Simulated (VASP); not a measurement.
Given:

```xyz
2
Lattice="0.0000 2.2438 2.2961 2.3204 0.0000 2.2961 2.3204 2.2438 0.0000" Properties=species:S:1:pos:R:3 pbc="T T T"
B      0.0000     0.0000     0.0000
P      1.2168     1.1219     1.1481
```

Calculation: PBE GGA, VASP's PBE PAW potentials (set 64) (plane waves; VASP 6.6.1). Settings: 520 eV cut-off, 9×9×9 Γ-centred mesh, Gaussian smearing of 0.050 eV, potentials B P.

Problem. Give the stress tensor in GPa (positive for a compressed cell).

Solution. 
```
-6.56   0.00   0.00
 0.00   2.36  -2.33
 0.00  -2.33  -3.29
```
The pressure is its mean diagonal, -2.50 GPa.

The compound is BP in the zinc blende structure. The cell was not relaxed at this level, atoms are displaced from their ideal sites.
